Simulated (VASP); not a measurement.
Method: TPSS meta-GGA, VASP's PBE PAW potentials (set 64) (plane waves; VASP 6.6.1).

A VASP calculation is set up with these files.

**INCAR**
```
ALGO  =  Normal
EDIFF  =  1E-7
EDIFFG  =  -0.01
ENCUT  =  520
IBRION  =  2
ISIF  =  4
ISMEAR  =  0
LASPH  =  T
LCHARG  =  F
LMAXMIX  =  4
LMIXTAU  =  T
LREAL  =  F
LWAVE  =  F
METAGGA  =  TPSS
NELM  =  100
NSW  =  30
PREC  =  Accurate
SIGMA  =  0.05
SYSTEM  =  ZnF2
```

### POSCAR
```
ZnF2
1
    4.6994231014     0.0000000000     0.0000000000
    0.0000000000     4.6994231014     0.0000000000
    0.0000000000     0.0000000000     3.1261208977
Zn F
2 4
Direct
  0.0000000000   0.0000000000   0.0000000000
  0.5000000000   0.5000000000   0.5000000000
  0.3040277439   0.3040277439   0.0000000000
  0.8040277439   0.1959722561   0.5000000000
  0.1959722561   0.8040277439   0.5000000000
  0.6959722561   0.6959722561   0.0000000000
```

File KPOINTS:
```
Automatic mesh
0
Gamma
5 5 7
0 0 0
```

POTCAR, in this order: Zn F (PBE.64 set). Program: vasp_std.

The run wrote:

**OSZICAR**
```
       N       E                     dE             d eps       ncg     rms          rms(c)
DAV:   1     0.610672414189E+03    0.61067E+03   -0.28401E+04  1488   0.236E+03
DAV:   2     0.321810589071E+02   -0.57849E+03   -0.55570E+03  1650   0.563E+02
DAV:   3    -0.398939681379E+02   -0.72075E+02   -0.71591E+02  1747   0.215E+02
DAV:   4    -0.416153129638E+02   -0.17213E+01   -0.17194E+01  1691   0.358E+01
DAV:   5    -0.416334629569E+02   -0.18150E-01   -0.18149E-01  1733   0.350E+00    0.144E+01
DAV:   6    -0.496973024649E+02   -0.80638E+01   -0.11706E+02  1488   0.128E+02    0.109E+01
DAV:   7    -0.499337810615E+02   -0.23648E+00   -0.23037E+00  2182   0.242E+01    0.775E+00
DAV:   8    -0.501065625961E+02   -0.17278E+00   -0.93309E+00  2300   0.326E+01    0.498E+00
DAV:   9    -0.494280311944E+02    0.67853E+00   -0.12736E+00  1622   0.113E+01    0.265E+00
DAV:  10    -0.498250854750E+02   -0.39705E+00   -0.11542E+00  1502   0.989E+00    0.681E-01
DAV:  11    -0.498913620078E+02   -0.66277E-01   -0.18860E-01  1546   0.503E+00    0.805E-01
DAV:  12    -0.499040502966E+02   -0.12688E-01   -0.26091E-02  1838   0.158E+00    0.301E-01
DAV:  13    -0.498643202088E+02    0.39730E-01   -0.18884E-02  1516   0.143E+00    0.116E-01
DAV:  14    -0.499046190107E+02   -0.40299E-01   -0.69757E-03  1804   0.102E+00    0.183E-01
DAV:  15    -0.499051348916E+02   -0.51588E-03   -0.59602E-04  1885   0.281E-01    0.121E-01
DAV:  16    -0.499061715354E+02   -0.10366E-02   -0.18313E-03  1666   0.442E-01    0.134E-02
DAV:  17    -0.499063037713E+02   -0.13224E-03   -0.85656E-05  1624   0.118E-01    0.703E-03
DAV:  18    -0.499063207405E+02   -0.16969E-04   -0.58044E-06  1740   0.241E-02    0.180E-03
DAV:  19    -0.499063238953E+02   -0.31548E-05   -0.25377E-06  1992   0.221E-02    0.289E-03
DAV:  20    -0.499063245155E+02   -0.62015E-06   -0.89643E-07  1642   0.870E-03    0.331E-04
DAV:  21    -0.499063246878E+02   -0.17235E-06   -0.28506E-08   982   0.178E-03    0.144E-04
DAV:  22    -0.499063247272E+02   -0.39379E-07   -0.64191E-09   856   0.136E-03
   1 F= -.49906325E+02 E0= -.49906325E+02  d E =-.499063E+02
       N       E                     dE             d eps       ncg     rms          rms(c)
DAV:   1    -0.499071398572E+02   -0.81517E-03   -0.27927E-01  1488   0.414E+00    0.313E-01
DAV:   2    -0.499074248286E+02   -0.28497E-03   -0.14192E-02  1740   0.107E+00    0.181E-01
DAV:   3    -0.499070600569E+02    0.36477E-03   -0.53138E-04  2076   0.265E-01    0.590E-02
DAV:   4    -0.499070388812E+02    0.21176E-04   -0.22410E-04  2117   0.185E-01    0.699E-03
DAV:   5    -0.499070921856E+02   -0.53304E-04   -0.14305E-04  1530   0.124E-01    0.800E-03
DAV:   6    -0.499071746476E+02   -0.82462E-04   -0.18676E-05  1638   0.413E-02    0.262E-03
DAV:   7    -0.499071759248E+02   -0.12773E-05   -0.21711E-06  1733   0.153E-02    0.852E-04
DAV:   8    -0.499071759397E+02   -0.14888E-07   -0.11805E-06  1586   0.883E-03    0.798E-04
DAV:   9    -0.499071762612E+02   -0.32143E-06   -0.87147E-08  1045   0.282E-03    0.348E-04
DAV:  10    -0.499071763684E+02   -0.10722E-06   -0.81233E-08   968   0.269E-03    0.220E-04
DAV:  11    -0.499071763932E+02   -0.24835E-07   -0.16707E-08   793   0.201E-03
   2 F= -.49907176E+02 E0= -.49907176E+02  d E =-.851666E-03
       N       E                     dE             d eps       ncg     rms          rms(c)
DAV:   1    -0.499073954922E+02   -0.21912E-03   -0.38655E-01  1488   0.487E+00    0.368E-01
DAV:   2    -0.499077946051E+02   -0.39911E-03   -0.19638E-02  1733   0.126E+00    0.213E-01
DAV:   3    -0.499072904284E+02    0.50418E-03   -0.73463E-04  2084   0.312E-01    0.693E-02
DAV:   4    -0.499072611570E+02    0.29271E-04   -0.30950E-04  2103   0.217E-01    0.824E-03
DAV:   5    -0.499073351944E+02   -0.74037E-04   -0.19742E-04  1516   0.146E-01    0.939E-03
DAV:   6    -0.499074484540E+02   -0.11326E-03   -0.25236E-05  1610   0.480E-02    0.311E-03
DAV:   7    -0.499074502247E+02   -0.17706E-05   -0.30420E-06  1754   0.180E-02    0.101E-03
DAV:   8    -0.499074503518E+02   -0.12712E-06   -0.16674E-06  1579   0.104E-02    0.932E-04
DAV:   9    -0.499074507476E+02   -0.39579E-06   -0.11025E-07  1073   0.317E-03    0.416E-04
DAV:  10    -0.499074509043E+02   -0.15673E-06   -0.11925E-07   982   0.313E-03    0.243E-04
DAV:  11    -0.499074509318E+02   -0.27532E-07   -0.20230E-08   772   0.220E-03
   3 F= -.49907451E+02 E0= -.49907451E+02  d E =-.112620E-02
       N       E                     dE             d eps       ncg     rms          rms(c)
DAV:   1    -0.499074579670E+02   -0.70627E-05   -0.76119E-03  1488   0.684E-01    0.516E-02
DAV:   2    -0.499074664265E+02   -0.84596E-05   -0.38662E-04  1733   0.177E-01    0.298E-02
DAV:   3    -0.499074565512E+02    0.98754E-05   -0.14632E-05  2076   0.446E-02    0.978E-03
DAV:   4    -0.499074561172E+02    0.43401E-06   -0.60087E-06  2088   0.304E-02    0.115E-03
DAV:   5    -0.499074575214E+02   -0.14042E-05   -0.38871E-06  1509   0.206E-02    0.131E-03
DAV:   6    -0.499074597966E+02   -0.22752E-05   -0.51660E-07  1532   0.700E-03    0.449E-04
DAV:   7    -0.499074598225E+02   -0.25940E-07   -0.40431E-08   751   0.256E-03
   4 F= -.49907460E+02 E0= -.49907460E+02  d E =-.113510E-02
```

### OUTCAR
```
------------------------ aborting loop because EDIFF is reached ----------------------------------------
  FORCE on cell =-STRESS in cart. coord.  units (eV):
  Direction    XX          YY          ZZ          XY          YZ          ZX
  --------------------------------------------------------------------------------------
  Total        1.5969321      1.5969321      1.6265584     -0.0000000      0.0000000      0.0000000
  in kB       37.0597237     37.0597237     37.7472552     -0.0000000      0.0000000      0.0000000
  external PRESSURE =      37.2889009 kB  Pullay stress =       0.0000000 kB
  volume of cell :       69.04
      direct lattice vectors                 reciprocal lattice vectors
     4.690636290 -0.000000000  0.000000000     0.213190693  0.000000000  0.000000000
    -0.000000000  4.690636290  0.000000000     0.000000000  0.213190693  0.000000000
     0.000000000  0.000000000  3.137843982     0.000000000  0.000000000  0.318690160
 POSITION                                       TOTAL-FORCE (eV/Angst)
 -----------------------------------------------------------------------------------
      0.00000      0.00000      0.00000        -0.000000      0.000000     -0.000000
      2.34532      2.34532      1.56892        -0.000000      0.000000     -0.000000
      1.42262      1.42262      0.00000         0.004058      0.004058      0.000000
      3.76793      0.92270      1.56892         0.004058     -0.004058     -0.000000
      0.92270      3.76793      1.56892        -0.004058      0.004058      0.000000
      3.26802      3.26802      0.00000        -0.004058     -0.004058     -0.000000
 -----------------------------------------------------------------------------------
    total drift:                                0.000000      0.000000      0.000000
  FREE ENERGIE OF THE ION-ELECTRON SYSTEM (eV)
  ---------------------------------------------------
  free  energy   TOTEN  =       -49.9074598225 eV

  energy  without entropy=      -49.9074598225  energy(sigma->0) =      -49.90745982

 reached required accuracy - stopping structural energy minimisation
```
(Selected blocks of OUTCAR.)

File CONTCAR:
```
ZnF2
   1.00000000000000
     4.6906362900921366   -0.0000000000000000    0.0000000000000000
    -0.0000000000000000    4.6906362900921366    0.0000000000000000
     0.0000000000000000    0.0000000000000000    3.1378439820698438
  Zn              F
     2     4
Direct
     0.0000000000000000    0.0000000000000000    0.0000000000000000
     0.5000000000000000    0.5000000000000000    0.5000000000000000
     0.3032886439233979    0.3032886439233979    0.0000000000000000
     0.8032886439233979    0.1967113560766021    0.5000000000000000
     0.1967113560766021    0.8032886439233979    0.5000000000000000
     0.6967113560766021    0.6967113560766021    0.0000000000000000
```

The compound is ZnF2 in the rutile structure. This cell is one point of a volume scan, at 0.97 of the reference volume. Symmetry was kept, so distortions that lower it aren't found.
